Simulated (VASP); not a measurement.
Output of a VASP run:

File OSZICAR:
```
       N       E                     dE             d eps       ncg     rms          rms(c)
DAV:   1    -0.647510777079E+03   -0.64751E+03   -0.27922E+03   128   0.512E+02
DAV:   2    -0.674401825655E+03   -0.26891E+02   -0.25357E+02   176   0.920E+01
DAV:   3    -0.675214438446E+03   -0.81261E+00   -0.81261E+00   136   0.217E+01
DAV:   4    -0.675218178333E+03   -0.37399E-02   -0.37394E-02   208   0.171E+00
DAV:   5    -0.916881292913E+01    0.66605E+03   -0.28736E+00   136   0.127E+01    0.392E+00
DAV:   6    -0.876527030964E+01    0.40354E+00   -0.11049E+00   136   0.526E+00    0.295E+00
DAV:   7    -0.872801810772E+01    0.37252E-01   -0.27356E-01   136   0.263E+00    0.220E+00
DAV:   8    -0.872212147880E+01    0.58966E-02   -0.28763E-02   152   0.883E-01    0.135E+00
DAV:   9    -0.871850015015E+01    0.36213E-02   -0.23813E-03   160   0.325E-01    0.756E-01
DAV:  10    -0.871693546472E+01    0.15647E-02   -0.62833E-04   152   0.193E-01    0.392E-01
DAV:  11    -0.871636454001E+01    0.57092E-03   -0.26676E-04   152   0.127E-01    0.195E-01
DAV:  12    -0.871615635320E+01    0.20819E-03   -0.98524E-05   160   0.785E-02    0.971E-02
DAV:  13    -0.871608079485E+01    0.75558E-04   -0.36816E-05   160   0.480E-02    0.504E-02
DAV:  14    -0.871605327659E+01    0.27518E-04   -0.14531E-05   160   0.298E-02    0.285E-02
DAV:  15    -0.871604336408E+01    0.99125E-05   -0.58048E-06   168   0.188E-02    0.179E-02
DAV:  16    -0.871603977620E+01    0.35879E-05   -0.22775E-06   152   0.119E-02    0.123E-02
DAV:  17    -0.871603851247E+01    0.12637E-05   -0.85109E-07    96   0.742E-03    0.870E-03
DAV:  18    -0.871603803582E+01    0.47665E-06   -0.36002E-07    64   0.528E-03
   1 F= -.87160380E+01 E0= -.87160380E+01  d E =-.165499E-10
```

OUTCAR:
```
------------------------ aborting loop because EDIFF is reached ----------------------------------------
  FORCE on cell =-STRESS in cart. coord.  units (eV):
  Direction    XX          YY          ZZ          XY          YZ          ZX
  --------------------------------------------------------------------------------------
  Total       -0.6048175     -0.6048175     -0.6048175      0.0000000      0.0000000     -0.0000000
  in kB      -22.8687092    -22.8687092    -22.8687092      0.0000000      0.0000000     -0.0000000
  external PRESSURE =     -22.8687092 kB  Pullay stress =       0.0000000 kB
  volume of cell :       42.37
      direct lattice vectors                 reciprocal lattice vectors
     0.000000000  2.767076000  2.767076000    -0.180696157  0.180696157  0.180696157
     2.767076000  0.000000000  2.767076000     0.180696157 -0.180696157  0.180696157
     2.767076000  2.767076000  0.000000000     0.180696157  0.180696157 -0.180696157
 POSITION                                       TOTAL-FORCE (eV/Angst)
 -----------------------------------------------------------------------------------
      0.00000      0.00000      0.00000         0.000000      0.000000      0.000000
      2.76708      2.76708      2.76708        -0.000000     -0.000000      0.000000
 -----------------------------------------------------------------------------------
    total drift:                               -0.000371     -0.000337     -0.000337
  FREE ENERGIE OF THE ION-ELECTRON SYSTEM (eV)
  ---------------------------------------------------
  free  energy   TOTEN  =        -8.7160380358 eV

  energy  without entropy=       -8.7160380358  energy(sigma->0) =       -8.71603804

  exchange ACFDT corr.  =         0.00000000  see jH, gK, PRB 81, 115126
```
(Selected blocks of OUTCAR.)

POSCAR:
```
MgSe
1
    0.0000000000     2.7670760000     2.7670760000
    2.7670760000     0.0000000000     2.7670760000
    2.7670760000     2.7670760000     0.0000000000
Mg Se
1 1
Direct
  0.0000000000   0.0000000000   0.0000000000
  0.5000000000   0.5000000000   0.5000000000
```

Task: Write an INCAR and KPOINTS that could have produced this output.

Result: Several could match; the one computed here: the input of the run itself, HSE06 screened hybrid, plane waves, VASP's PBE PAW potentials (set 64).

**INCAR**
```
AEXX = 0.25
ALGO = Normal
EDIFF = 1E-6
ENCUT = 300
GGA = PE
HFSCREEN = 0.2
ISIF = 2
ISMEAR = -1
ISYM = 3
LASPH = T
LCHARG = F
LHFCALC = T
LMAXMIX = 4
LREAL = F
LWAVE = F
NELM = 100
PREC = Accurate
PRECFOCK = Fast
SIGMA = 0.05
SYSTEM = MgSe
```

File KPOINTS:
```
Automatic
0
gamma
  4 4 4
0 0 0
```

POTCAR, in this order: Mg Se (PBE.64 set). Program: vasp_std.

The structure comes from a computed database's MgSe entry; how it stands against other phases isn't given here. The cell was not relaxed at this level. The k-mesh is coarse (spacing up to 0.49 per Å, 2π included), so the numbers may not be converged in it. The run is one of a series of settings (KPOINTS 4×4×4 Γ-centred mesh against the base run), some of them coarse on purpose.
